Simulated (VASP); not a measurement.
Computed with AM05 GGA, VASP's PBE PAW potentials (set 64) (plane waves; VASP).

Input for VASP

### POSCAR
```
HgS
1
    0.0000000000     2.9531853136     2.9531853136
    2.9531853136     0.0000000000     2.9531853136
    2.9531853136     2.9531853136     0.0000000000
Hg S
1 1
Direct
  0.0000000000   0.0000000000   0.0000000000
  0.2500000000   0.2500000000   0.2500000000
```

File KPOINTS:
```
Automatic mesh
0
Gamma
11 11 11
0 0 0
```

INCAR:
```
! general
SYSTEM  = HgS
PREC    = Accurate
ENCUT   = 520   ! plane-wave cut-off (eV)
LREAL   = F
LASPH   = T   ! aspherical one-centre terms

! electronic loop
EDIFF   = 1E-7   ! SCF stop (eV)
NELM    = 100   ! most electronic steps
ALGO    = Normal   ! blocked Davidson
LMAXMIX = 6   ! l cut-off of mixed one-centre charges

! smearing
ISMEAR  = 1   ! Methfessel-Paxton
SIGMA   = 0.1

! functional
GGA     = AM   ! AM05

! ions
ISIF    = 2   ! forces and stress, cell fixed

! output
LWAVE   = F
LCHARG  = F
```

POTCAR, in this order: Hg S (PBE.64 set). Program: vasp_std.

The run wrote:

**OSZICAR**
```
       N       E                     dE             d eps       ncg     rms          rms(c)
DAV:   1     0.116222941480E+03    0.11622E+03   -0.87892E+03  1464   0.125E+03
DAV:   2    -0.370202133943E-01   -0.11626E+03   -0.11021E+03  1641   0.290E+02
DAV:   3    -0.513714424390E+01   -0.51001E+01   -0.50715E+01  1741   0.621E+01
DAV:   4    -0.517856822560E+01   -0.41424E-01   -0.41414E-01  1611   0.584E+00
DAV:   5    -0.517916247987E+01   -0.59425E-03   -0.59425E-03  1781   0.696E-01    0.104E+01
DAV:   6    -0.479429104217E+01    0.38487E+00   -0.80967E-01  2179   0.141E+01    0.781E+00
DAV:   7    -0.478413756974E+01    0.10153E-01   -0.16257E-01  1521   0.339E+00    0.333E+00
DAV:   8    -0.478158967853E+01    0.25479E-02   -0.19938E-02  1631   0.208E+00    0.253E-01
DAV:   9    -0.478132357357E+01    0.26610E-03   -0.26342E-03  1716   0.876E-01    0.749E-02
DAV:  10    -0.478135853629E+01   -0.34963E-04   -0.22441E-04  1551   0.174E-01    0.645E-02
DAV:  11    -0.478136794339E+01   -0.94071E-05   -0.15612E-05  1756   0.339E-02    0.532E-02
DAV:  12    -0.478138689393E+01   -0.18951E-04   -0.30326E-05  1466   0.554E-02    0.280E-02
DAV:  13    -0.478138658080E+01    0.31313E-06   -0.74393E-06  1711   0.240E-02    0.124E-02
DAV:  14    -0.478138673975E+01   -0.15896E-06   -0.86137E-07  1561   0.967E-03    0.430E-03
DAV:  15    -0.478138678121E+01   -0.41456E-07   -0.29887E-07  1491   0.668E-03
   1 F= -.47813868E+01 E0= -.47814325E+01  d E =0.137150E-03
```

File OUTCAR:
```
------------------------ aborting loop because EDIFF is reached ----------------------------------------
  FORCE on cell =-STRESS in cart. coord.  units (eV):
  Direction    XX          YY          ZZ          XY          YZ          ZX
  --------------------------------------------------------------------------------------
  Total       -0.0029645     -0.0029645     -0.0029645      0.0000000      0.0000000      0.0000000
  in kB       -0.0922053     -0.0922053     -0.0922053      0.0000000      0.0000000      0.0000000
  external PRESSURE =      -0.0922053 kB  Pullay stress =       0.0000000 kB
  volume of cell :       51.51
      direct lattice vectors                 reciprocal lattice vectors
     0.000000000  2.953185314  2.953185314    -0.169308711  0.169308711  0.169308711
     2.953185314  0.000000000  2.953185314     0.169308711 -0.169308711  0.169308711
     2.953185314  2.953185314  0.000000000     0.169308711  0.169308711 -0.169308711
  FREE ENERGIE OF THE ION-ELECTRON SYSTEM (eV)
  ---------------------------------------------------
  free  energy   TOTEN  =        -4.7813867812 eV

  energy  without entropy=       -4.7815239309  energy(sigma->0) =       -4.78143250
```
(Selected blocks of OUTCAR.)

The compound is HgS in the zinc blende structure, metacinnabar; cinnabar is the stable form. It was relaxed first.
